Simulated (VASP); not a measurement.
Output of a VASP run:

File OUTCAR:
```
 ion  position               nearest neighbor table
   1  0.000  0.000  0.000-   2 2.12   2 2.12   2 2.12   2 2.12   2 2.21   2 2.21
   2  0.500  0.500  0.500-   1 2.12   1 2.12   1 2.12   1 2.12   1 2.21   1 2.21
  LATTYP: Found a body centered tetragonal cell.
 ALAT       =     3.0043469527
 C/A-ratio  =     1.4707821049
 Subroutine PRICEL returns:
 Original cell was already a primitive cell.
 Subroutine GETGRP returns: Found 16 space group operations
The static configuration has the point symmetry D_4h.
The dynamic configuration has the point symmetry D_4h.
 Subroutine INISYM returns: Found 16 space group operations
 Subroutine IBZKPT returns following result:
 Found    244 irreducible k-points:

 Following reciprocal coordinates:
            Coordinates               Weight
  0.000000  0.000000  0.000000      1.000000
  0.071429  0.000000  0.000000      8.000000
  0.142857  0.000000 -0.000000      8.000000
  0.214286  0.000000  0.000000      8.000000
  0.285714  0.000000  0.000000      8.000000
  0.357143  0.000000  0.000000      8.000000
  0.428571  0.000000  0.000000      8.000000
  0.500000  0.000000  0.000000      4.000000
  0.071429  0.071429  0.000000      4.000000
  0.142857  0.071429  0.000000     16.000000
  0.214286  0.071429 -0.000000     16.000000
  0.285714  0.071429  0.000000     16.000000
  0.357143  0.071429  0.000000     16.000000
  0.428571  0.071429  0.000000     16.000000
  0.500000  0.071429  0.000000     16.000000
 -0.428571  0.071429 -0.000000     16.000000
 -0.357143  0.071429  0.000000     16.000000
 -0.285714  0.071429 -0.000000     16.000000
 -0.214286  0.071429 -0.000000     16.000000
 -0.142857  0.071429 -0.000000     16.000000
 -0.071429  0.071429  0.000000      8.000000
  0.142857  0.142857  0.000000      4.000000
  0.214286  0.142857  0.000000     16.000000
  0.285714  0.142857  0.000000     16.000000
  0.357143  0.142857  0.000000     16.000000
  0.428571  0.142857  0.000000     16.000000
  0.500000  0.142857  0.000000     16.000000
 -0.428571  0.142857  0.000000     16.000000
 -0.357143  0.142857 -0.000000     16.000000
 -0.285714  0.142857  0.000000     16.000000
 -0.214286  0.142857  0.000000     16.000000
 -0.142857  0.142857  0.000000      8.000000
  0.214286  0.214286  0.000000      4.000000
  0.285714  0.214286 -0.000000     16.000000
  0.357143  0.214286  0.000000     16.000000
  0.428571  0.214286  0.000000     16.000000
  0.500000  0.214286 -0.000000     16.000000
 -0.428571  0.214286 -0.000000     16.000000
 -0.357143  0.214286 -0.000000     16.000000
 -0.285714  0.214286 -0.000000     16.000000
   k-points           NKPTS =    244   k-points in BZ     NKDIM =    244   number of bands    NBANDS=     12
   number of dos      NEDOS =    301   number of ions     NIONS =      2
   total plane-waves  NPLWV =  13824
   dimension x,y,z NGX =    24 NGY =   24 NGZ =   24
   dimension x,y,z NGXF=    48 NGYF=   48 NGZF=   48
   ions per type =               1   1
   PREC   = accura    normal or accurate (medium, high low for compatibility)
   ISTART =      0    job   : 0-new  1-cont  2-samecut
   ICHARG =      2    charge: 1-file 2-atom 10-const
   ISPIN  =      1    spin polarized calculation?
   LNONCOLLINEAR =      F non collinear calculations
   LSORBIT =      F    spin-orbit coupling
   INIWAV =      1    electr: 0-lowe 1-rand  2-diag
   ENCUT  =  600.0 eV  44.10 Ry    6.64 a.u.   6.12  6.00  6.12*2*pi/ulx,y,z
   NELM   =    100;   NELMIN=  2; NELMDL= -5     # of ELM steps
   EDIFF  = 0.1E-06   stopping-criterion for ELM
   LREAL  =      F    real-space projection
   NLSPLINE    = F    spline interpolate recip. space projectors
   LMAXMIX     =    4 max onsite mixed and CHGCAR
   VOSKOWN=      0    Vosko Wilk Nusair interpolation
   EDIFFG = -.1E-01   stopping-criterion for IOM
   NSW    =     30    number of steps for IOM
   NBLOCK =      1;   KBLOCK =     30    inner block; outer block
...
```

OSZICAR:
```
       N       E                     dE             d eps       ncg     rms          rms(c)
DAV:   1     0.152813210868E+03    0.15281E+03   -0.97590E+03  5856   0.185E+03
DAV:   2    -0.102598012800E+02   -0.16307E+03   -0.15639E+03  6164   0.443E+02
DAV:   3    -0.240643381508E+02   -0.13805E+02   -0.13421E+02  7180   0.125E+02
DAV:   4    -0.248018495134E+02   -0.73751E+00   -0.73090E+00  8284   0.273E+01
DAV:   5    -0.248230409973E+02   -0.21191E-01   -0.21189E-01  7360   0.412E+00    0.175E+01
DAV:   6    -0.199717203456E+02    0.48513E+01   -0.33023E+01  7552   0.710E+01    0.667E+00
DAV:   7    -0.196363291824E+02    0.33539E+00   -0.39384E+00  7288   0.248E+01    0.458E+00
DAV:   8    -0.196662260586E+02   -0.29897E-01   -0.10419E+00  6576   0.146E+01    0.268E+00
DAV:   9    -0.195975507825E+02    0.68675E-01   -0.17650E-01  6656   0.629E+00    0.116E+00
DAV:  10    -0.195906142899E+02    0.69365E-02   -0.75128E-02  6312   0.405E+00    0.417E-01
DAV:  11    -0.195897222519E+02    0.89204E-03   -0.57385E-03  6944   0.990E-01    0.141E-01
DAV:  12    -0.195895989081E+02    0.12334E-03   -0.96996E-04  7740   0.488E-01    0.349E-02
DAV:  13    -0.195895934964E+02    0.54116E-05   -0.11772E-04  7540   0.148E-01    0.167E-02
DAV:  14    -0.195895926689E+02    0.82750E-06   -0.11685E-05  6668   0.470E-02    0.301E-03
DAV:  15    -0.195895926418E+02    0.27125E-07   -0.73108E-07  7208   0.912E-03
   1 F= -.19589593E+02 E0= -.19589509E+02  d E =-.195896E+02
```

File OUTCAR:
```
------------------------ aborting loop because EDIFF is reached ----------------------------------------
  FORCE on cell =-STRESS in cart. coord.  units (eV):
  Direction    XX          YY          ZZ          XY          YZ          ZX
  --------------------------------------------------------------------------------------
  Total       -0.5721676     -2.2853349     -0.5721676      0.0000000     -0.0000000      0.0000000
  in kB      -45.9690232   -183.6081039    -45.9690232      0.0000000     -0.0000000      0.0000000
  external PRESSURE =     -91.8487168 kB  Pullay stress =       0.0000000 kB
  volume of cell :       19.94
      direct lattice vectors                 reciprocal lattice vectors
     0.000000000  2.209369867  2.124394103    -0.235361226  0.226308871  0.235361226
     2.124394103  0.000000000  2.124394103     0.235361226 -0.226308871  0.235361226
     2.124394103  2.209369867  0.000000000     0.235361226  0.226308871 -0.235361226
 POSITION                                       TOTAL-FORCE (eV/Angst)
 -----------------------------------------------------------------------------------
      0.00000      0.00000      0.00000        -0.000000      0.000000     -0.000000
      2.12439      2.20937      2.12439         0.000000      0.000000      0.000000
 -----------------------------------------------------------------------------------
    total drift:                                0.000000     -0.000000     -0.000000
  FREE ENERGIE OF THE ION-ELECTRON SYSTEM (eV)
  ---------------------------------------------------
  free  energy   TOTEN  =       -19.5895926418 eV

  energy  without entropy=      -19.5893423313  energy(sigma->0) =      -19.58950920

 reached required accuracy - stopping structural energy minimisation
```
(Selected blocks of OUTCAR.)

POSCAR:
```
TiN
1
    0.0000000000     2.2093698675     2.1243941033
    2.1243941033     0.0000000000     2.1243941033
    2.1243941033     2.2093698675     0.0000000000
Ti N
1 1
Direct
  0.0000000000   0.0000000000   0.0000000000
  0.5000000000   0.5000000000   0.5000000000
```

Question: Write an INCAR and KPOINTS that could have produced this output.

Answer: Several could match; the one computed here: the input of the run itself, PBE GGA, plane waves, VASP's PBE PAW potentials (set 64).

**INCAR**
```
! general
SYSTEM =TiN
PREC   =Accurate
ENCUT  =600   ! plane-wave cut-off (eV)
LREAL  =.FALSE.   ! projection in real space or not
LASPH  =.TRUE.   ! aspherical one-centre terms

! electronic loop
EDIFF  =1E-7
NELM   =100
ALGO   =Normal   ! blocked Davidson
LMAXMIX=4   ! l cut-off of mixed one-centre charges

! smearing
ISMEAR =1
SIGMA  =0.1

! functional
GGA    =PE

! ions
IBRION =2   ! conjugate gradients
NSW    =30   ! most ionic steps
ISIF   =2   ! forces and stress, cell fixed
EDIFFG =-0.01   ! ionic stop

! output
LWAVE  =.FALSE.
LCHARG =.FALSE.
```

KPOINTS:
```
K-points
0
gamma
 14 14 14
```

POTCAR, in this order: Ti_sv N (PBE.64 set). Program: vasp_std.

The compound is TiN in the rock salt structure. This cell was strained or had an atom moved on purpose. The electron count is odd and the run is not spin-polarised, which forces a metal.
